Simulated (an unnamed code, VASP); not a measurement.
# Cross-check of SnH2 between VASP and the unnamed code

Wanted: the spread between two codes on one cell, functional and k mesh. The cell is generated by rule, not measured, and may not be a known phase. The structure shown comes from an earlier run, which isn't shown and may have moved the atoms alone.

Main program and level: unnamed code; plane waves, with VASP 6.6.1 beside it; LDA.

The structure was built from a prototype and need not be the compound's stable phase.

## 1. The structure

The structure is cubic, space group Fm-3m (No. 225). The conventional cell has a = 5.234 Å, b = 5.234 Å, c = 5.234 Å, α = 90.00°, β = 90.00°, γ = 90.00°. Nearest to Sn lie 8 H at 2.27 Å. Nearest to H lie 4 Sn at 2.27 Å. Farther neighbours are not listed.

## 2. The unnamed code: elastic constants, LDA

Unnamed-code runs on norm-conserving files, of PseudoDojo where its log says so.

Elastic constants are differences of stresses under small strains, so they test the stress and the mesh.

File input.yaml:

```yaml
crystal:
  lattice:
    - [-2.6169213015, 0.0, 2.6169213015]
    - [0.0, 2.6169213015, 2.6169213015]
    - [-2.6169213015, 2.6169213015, 0.0]
  atoms:
    - { symbol: Sn, position: [0.0, 0.0, 0.0] }
    - { symbol: H, position: [0.75, 0.75, 0.75] }
    - { symbol: H, position: [0.25, 0.25, 0.25] }
kpoints:
  mp_grid: { grid: [12, 12, 12] }
hamiltonian:
  xc: lda
  pseudopotentials: { kind: nc, accuracy: standard }
scf:
  occupations: { method: methfessel_paxton, width: 0.27211 }
output:
  forces: true
  stress: true
  eigenvalues: true
elastic:
  mode: relaxed_ion
```

Run with:

```
dft run input.yaml --threads 2 --pin off --max-ram 4096MiB --backend cpu --events-out ev --progress --plain --runs-dir out
```

The log of the run:

```text
Engine: dft, aarch64-unknown-linux-gnu
Pseudopotentials: kind: nc
Pseudopotential: Sn, nc, valence charge 14, recommended cutoff 979.609905 eV (normal), Sn.nc.paw (PseudoDojo's, or run here from an input of PseudoDojo's; its table is named by hamiltonian.pseudopotentials.accuracy)
Pseudopotential: H, nc, valence charge 1, recommended cutoff 1006.821291 eV (normal), H.nc.paw (PseudoDojo's, or run here from an input of PseudoDojo's; its table is named by hamiltonian.pseudopotentials.accuracy)
Functional definition: SPW92
  exchange = slater_x
  correlation = pw_c
Crystal: 3 atoms, lattice volume = 35.843 Å³
Basis set: ecut = 1006.821291 eV, 2637 PW (Γ)
Bands: 12, of which v1, the nominal top of the filled ones, is band 8 counted from 1 (7 counted from 0)
Symmetry: 48 space group operations
Space group: Fm-3m (ITA 225), of the structure as read, at distance tolerance 3.3e-5 Å
k-points: 72 of 1728
Non-local potential: Sn, projectors of the file, l = 0: 2, l = 1: 2, l = 2: 2
Non-local potential: H, projectors of the file, l = 0: 2, l = 1: 1
Initial density: superposition of atomic densities (chi_scale 0.1, normalization cell, long waves kept (reshape's long-wave potential 0.00 eV rms))
Initial wavefunctions: pseudopotential atomic-orbital guess
Functional: x = slater, c = lda
SCF iter   1: F=—  HF=-2168.463041 eV  |F-HF|=—  |Δ(HF+E_count)|=         —  Δρ=5.05e-2  dr2=1.01e0  ethr=3.10e-3  ⟨swp⟩=5.1  Hψ=4811  notcnv=0
preconditioner: auto → none  [metal: Δε(μ)=0.060 eV  Ē_g=19.789 eV  σ=0.272 eV  W_gap=0.19  n_scr=8 (ndim 8)  ℏωp=24.8 eV  f_vac=0.000  D(μ)=0.77/eV (n_scr^D=0)  sad-step TF]
SCF iter   2: F=—  HF=-2168.203910 eV  |F-HF|=—  |Δ(HF+E_count)|=   2.59e-1  S|Δr|=    0.00e0  Δρ=2.66e-2  dr2=3.18e-1  ethr=3.10e-3  ⟨swp⟩=1.2  Hψ=1456  notcnv=0
SCF iter   3: F=—  HF=-2168.091703 eV  |F-HF|=—  |Δ(HF+E_count)|=   1.12e-1  S|Δr|=    0.00e0  Δρ=3.28e-3  dr2=1.62e-3  ethr=1.99e-3  ⟨swp⟩=2.0  Hψ=1241  notcnv=0
SCF iter   4: F=—  HF=-2168.092365 eV  |F-HF|=—  |Δ(HF+E_count)|=   6.62e-4  S|Δr|=    0.00e0  Δρ=7.98e-4  dr2=1.26e-4  ethr=1.01e-5  ⟨swp⟩=2.9  Hψ=1734  notcnv=0
SCF iter   5: F=—  HF=-2168.092320 eV  |F-HF|=—  |Δ(HF+E_count)|=   4.58e-5  S|Δr|=    0.00e0  Δρ=2.22e-4  dr2=1.15e-5  ethr=7.87e-7  ⟨swp⟩=2.0  Hψ=1218  notcnv=0
SCF iter   6: F=—  HF=-2168.092315 eV  |F-HF|=—  |Δ(HF+E_count)|=   4.28e-6  S|Δr|=    0.00e0  Δρ=1.68e-5  dr2=3.97e-8  ethr=7.19e-8  ⟨swp⟩=2.3  Hψ=1430  notcnv=0
SCF iter   7: F=—  HF=-2168.092316 eV  |F-HF|=—  |Δ(HF+E_count)|=   7.81e-7  S|Δr|=    0.00e0  Δρ=1.83e-6  dr2=5.85e-10  ethr=2.48e-10  ⟨swp⟩=2.9  Hψ=1602  notcnv=0  defer=6
SCF iter   8: F=—  HF=-2168.092316 eV  |F-HF|=—  |Δ(HF+E_count)|=  5.09e-11  S|Δr|=    0.00e0  Δρ=2.90e-7  dr2=2.08e-11  ethr=3.65e-12  ⟨swp⟩=2.2  Hψ=1248  notcnv=0  defer=6
SCF iter   9: F=—  HF=-2168.092316 eV  |F-HF|=—  |Δ(HF+E_count)|=  6.37e-12  S|Δr|=    0.00e0  Δρ=1.82e-8  dr2=1.20e-13  ethr=1.30e-13 (applied; sched 1.00e-12)  ⟨swp⟩=2.6  Hψ=1484  notcnv=0  defer=6
SCF iter  10: F=-2168.092316 eV  HF=-2168.092316 eV  |F-HF|=4.55e-13  |Δ(HF+E_count)|=  4.55e-13  S|Δr|=    0.00e0  Δρ=1.60e-9  dr2=5.85e-16  ethr=1.00e-12  ⟨swp⟩=5.7  Hψ=3419  notcnv=0
SCF 1 converged in 10 iterations: F = -2168.092316 eV  dr2 = 5.85e-16
Crystal: 3 atoms, lattice volume = 35.699 Å³
Symmetry: 16 space group operations
k-points: 163 of 1728
Initial density: handed on by an earlier stage of this run
Initial wavefunctions: those handed on with the density
iter 1 solved again at ethr=9.46e-8 eV; its pass at ethr=3.10e-3 eV (dr2=1.51e-5 eV) is discarded
SCF iter   1: F=—  HF=-2168.092493 eV  |F-HF|=—  |Δ(HF+E_count)|=         —  Δρ=1.63e-4  dr2=1.06e-5  ethr=9.46e-8  ⟨swp⟩=3.3  Hψ=15078  notcnv=0
preconditioner: auto → none  [metal: Δε(μ)=0.015 eV  Ē_g=20.275 eV  σ=0.272 eV  W_gap=0.05  n_scr=8 (ndim 8)  ℏωp=24.9 eV  f_vac=0.000  D(μ)=0.97/eV (n_scr^D=8)]
SCF iter   2: F=—  HF=-2168.092489 eV  |F-HF|=—  |Δ(HF+E_count)|=   4.03e-6  S|Δr|=    0.00e0  Δρ=3.47e-5  dr2=4.36e-7  ethr=6.63e-8  ⟨swp⟩=2.6  Hψ=2849  notcnv=0
SCF iter   3: F=—  HF=-2168.092487 eV  |F-HF|=—  |Δ(HF+E_count)|=   1.26e-6  S|Δr|=    0.00e0  Δρ=9.16e-6  dr2=2.00e-8  ethr=2.73e-9  ⟨swp⟩=1.9  Hψ=2436  notcnv=0
SCF iter   4: F=—  HF=-2168.092487 eV  |F-HF|=—  |Δ(HF+E_count)|=   1.67e-9  S|Δr|=    0.00e0  Δρ=1.88e-6  dr2=5.61e-10  ethr=1.25e-10  ⟨swp⟩=1.8  Hψ=2469  notcnv=0
SCF iter   5: F=—  HF=-2168.092487 eV  |F-HF|=—  |Δ(HF+E_count)|=  1.51e-10  S|Δr|=    0.00e0  Δρ=1.80e-7  dr2=3.88e-12  ethr=3.51e-12  ⟨swp⟩=2.3  Hψ=3184  notcnv=0
SCF iter   6: F=-2168.092487 eV  HF=-2168.092487 eV  |F-HF|=1.36e-12  |Δ(HF+E_count)|=  2.27e-12  S|Δr|=    0.00e0  Δρ=2.20e-8  dr2=2.87e-14  ethr=1.00e-12  ⟨swp⟩=6.1  Hψ=8356  notcnv=0
SCF 2 converged in 6 iterations: F = -2168.092487 eV  dr2 = 2.87e-14
Crystal: 3 atoms, lattice volume = 35.986 Å³
Basis set: ecut = 1006.821291 eV, 2653 PW (Γ)
[...]
SCF iter   3: F=—  HF=-2168.092320 eV  |F-HF|=—  |Δ(HF+E_count)|=   8.20e-9  S|Δr|=    0.00e0  Δρ=1.96e-6  dr2=5.55e-10  ethr=2.07e-10  ⟨swp⟩=2.0  Hψ=4144  notcnv=0
SCF iter   4: F=—  HF=-2168.092320 eV  |F-HF|=—  |Δ(HF+E_count)|=  6.23e-11  S|Δr|=    0.00e0  Δρ=1.26e-7  dr2=7.95e-12  ethr=3.47e-12  ⟨swp⟩=2.1  Hψ=5146  notcnv=0
SCF iter   5: F=-2168.092320 eV  HF=-2168.092320 eV  |F-HF|=0.00e0  |Δ(HF+E_count)|=  2.73e-12  S|Δr|=    0.00e0  Δρ=1.27e-8  dr2=1.20e-14  ethr=1.00e-12  ⟨swp⟩=4.7  Hψ=16427  notcnv=0
SCF 14 converged in 5 iterations: F = -2168.092320 eV  dr2 = 1.20e-14
relax step   2: F+E_penalty+E_count = -2168.09232010 eV  Δ(F+E_penalty+E_count) = -2.561e-7 eV  max|allowed force component| = 2.073e-9 eV/Å  Δτ_max = 0.0004 Å  (5 SCF iters, accepted)
[...]
relax step   1: F+E_penalty+E_count = -2168.09233089 eV  Δ(F+E_penalty+E_count) = +0.000e0 eV  max|allowed force component| = 1.264e-3 eV/Å  Δτ_max = 0.0000 Å  (8 SCF iters, accepted)
[...]
relax step   2: F+E_penalty+E_count = -2168.09233189 eV  Δ(F+E_penalty+E_count) = -1.006e-6 eV  max|allowed force component| = 2.100e-6 eV/Å  Δτ_max = 0.0008 Å  (6 SCF iters, accepted)
iter 1 solved again at ethr=1.00e-12 eV; its pass at ethr=3.10e-3 eV (dr2=7.52e-15 eV) is discarded
SCF iter   1: F=—  HF=-2168.092332 eV  |F-HF|=—  |Δ(HF+E_count)|=         —  Δρ=5.99e-9  dr2=3.95e-15  ethr=1.00e-12  ⟨swp⟩=2.5  Hψ=22885  notcnv=0
SCF iter   2: F=-2168.092332 eV  HF=-2168.092332 eV  |F-HF|=4.55e-13  |Δ(HF+E_count)|=    0.00e0  S|Δr|=    0.00e0  Δρ=2.79e-9  dr2=5.86e-16  ethr=1.00e-12  ⟨swp⟩=5.3  Hψ=13124  notcnv=0
SCF 18 converged in 2 iterations: F = -2168.092332 eV  dr2 = 5.86e-16
SCF converged after 10 iterations
Stability not checked: this state was not tested for a lower state beside it, because cold or Methfessel-Paxton smearing, or corrected tetrahedra, fill the levels in a way that the test cannot read (fill_not_monotonic; see scf.lower_state_search)
Free energy (F): -2168.092316 eV
Harris-Foulkes:  -2168.092316 eV  (|F-HF|=4.55e-13)
Internal energy: -2168.087579 eV  (E = F + TS)
E sigma→0 (E₀):  -2168.091132 eV
Entropy (-TS):   -0.004738 eV (-1.579 meV/atom)
Fermi energy:    8.724759 eV
--- Per-component energies (eV) ---
  E_band       = -109.171204
  E_kinetic    = 1303.167745
  E_local      = -1440.890000  (includes V_loc(G=0)·N_el)
  E_nonlocal   = -610.123951
  E_hartree    = 501.944306
  E_xc         = -608.611052
  E_vxc        = -365.213611  (∫ρ·V_xc dr)
  E_ewald      = -1313.574627
  E_smearing   = -0.004738  (= −TS)
  E_closure    = -0.000000  (closes the sum)
  Σ components = -2168.092316   (vs F -2168.092316, Δ=0.00e0)
--- Forces (eV/Å), atoms counted from 1 ---
  atom   1  Sn     0.00000000     0.00000000    -0.00000000
  atom   2  H      0.00000000    -0.00000000     0.00000000
  atom   3  H      0.00000000     0.00000000     0.00000000
  max |Σ_I F_I| component: 6.94e-18 eV/Å
--- Stress (GPa, compression-positive) ---
       -0.280465      -0.000000       0.000000
       -0.000000      -0.280465      -0.000000
       -0.000000       0.000000      -0.280465
  P = ⅓ Tr σ = -0.2805 GPa (-2.805 kbar)
--- Band table (eV; the first three rows and the last of 72) ---
  k-point 0: bands = [... 4 lower, -12.9690, -3.3029, 7.9238, 13.3288, 13.3288, 13.3288, 14.4193, 16.8449]
  k-point 1: bands = [... 4 lower, -12.9690, -3.1898, 7.7762, 11.9489, 13.1376, 13.1376, 14.7932, 17.1414]
  k-point 2: bands = [... 4 lower, -12.9672, -2.8503, 7.1520, 10.4382, 12.7264, 12.7264, 14.5337, 17.6579]
  k-point 71: bands = [... 4 lower, -12.9292, 2.5417, 3.1402, 3.1402, 7.5849, 14.1451, 14.1451, 16.8812]
--- Elastic constants: 2 strain directions × 4 members + reference (group order 48) ---
  dense FFT box of the reference and of every strained cell: 40×40×40
  strains applied: 11, 23; error gains: componentwise 1.00 (the most a stress slope's error grows in a printed constant), spectral 1.73 (1 for all six strains in a standard setting)
  C = ∂σ_k/∂η_j (tension-positive GPa; Voigt order 11 22 33 23 13 12):
        44.645     48.236     48.236     -0.000      0.000     -0.000
        48.236     44.645     48.236     -0.000      0.000     -0.000
        48.236     48.236     44.645     -0.000      0.000     -0.000
        -0.000      0.000     -0.000     -8.494     -0.000      0.000
         0.000     -0.000      0.000      0.000     -8.494     -0.000
        -0.000      0.000     -0.000      0.000     -0.000     -8.494
  reference stress σ⁰ (GPa):      0.280      0.280      0.280     -0.000      0.000      0.000
  C* (energy form; C + prestress term) asymmetry max|C*_kj − C*_jk| = 2.842e-14 GPa — a small one proves nothing (zero by symmetry where the batch's group is 432, −43m or m−3m); a large one is finite-difference/SCF noise where every solve meets its electron count
  moduli (Voigt/Reuss/Hill, GPa): K = 47.04/47.04/47.04   G = -5.81/-3.41/-4.61   E = -14.30   ν = 0.551
  mechanically stable: NO (min eigenvalue of sym C = -8.49 GPa)
  strain η (Voigt 11):  stress-route row diagonal C_11 = 44.64 GPa, energy-path curvature d²(F+E_count+ΔE)/dδ²/Ω₀ = 44.64 GPa
    cells at ±δ against ±2δ: C31 48.24 and 48.26 GPa, apart by 0.04 % of the column's largest entry
         δ    σ_11 (GPa)             F (eV)   n_scf  n_hpsi   n_pw
    -4.000e-3       0.0989       -2168.0924875       6   36932   2642   relax 0 steps, max|allowed force component| 2.89e-19 eV/Å
    -2.000e-3       0.1905       -2168.0924221       3   29747   2648   relax 0 steps, max|allowed force component| 2.89e-19 eV/Å
     2.000e-3       0.3691       -2168.0921704       3   29330   2661   relax 0 steps, max|allowed force component| 2.31e-18 eV/Å
     4.000e-3       0.4563       -2168.0919855       5   32885   2665   relax 0 steps, max|allowed force component| 2.89e-18 eV/Å
  strain η (Voigt 23):  stress-route row diagonal C_44 = -8.49 GPa, energy-path curvature d²(F+E_count+ΔE)/dδ²/Ω₀ = -8.64 GPa
    cells at ±δ against ±2δ: C44 -8.47 and -8.40 GPa, apart by 0.82 % of the column's largest entry
         δ    σ_23 (GPa)             F (eV)   n_scf  n_hpsi   n_pw
    -4.000e-3       0.0336       -2168.0923319       2   40527   2658   relax 3 steps, max|allowed force component| 3.96e-8 eV/Å
    -2.000e-3       0.0169       -2168.0923201       2   40340   2656   relax 2 steps, max|allowed force component| 1.16e-6 eV/Å
     2.000e-3      -0.0169       -2168.0923201       2   40276   2656   relax 2 steps, max|allowed force component| 2.07e-9 eV/Å
     4.000e-3      -0.0336       -2168.0923319       2   40403   2658   relax 2 steps, max|allowed force component| 2.10e-6 eV/Å
```

Wall time 3.6 min (2 threads of Arm Neoverse N1, shared host); peak memory 0.57 GiB.

(Part 1 of 2 ends here.)

[Lines on the potential files, build, host, timing and source positions are cut from VASP's logs without a mark.]

[Logs are printed without paths, hosts, clocks, repeated set-up lines and the standing remarks that a program may print on its own settings, such as how far it seeks lower states.]

[Hosts, paths, dates, database ids (printed as entryN), source tags and the programs' standing remarks are cut or masked in the printed files.]

[VASP runs that did not converge can be left out without a line of their own.]
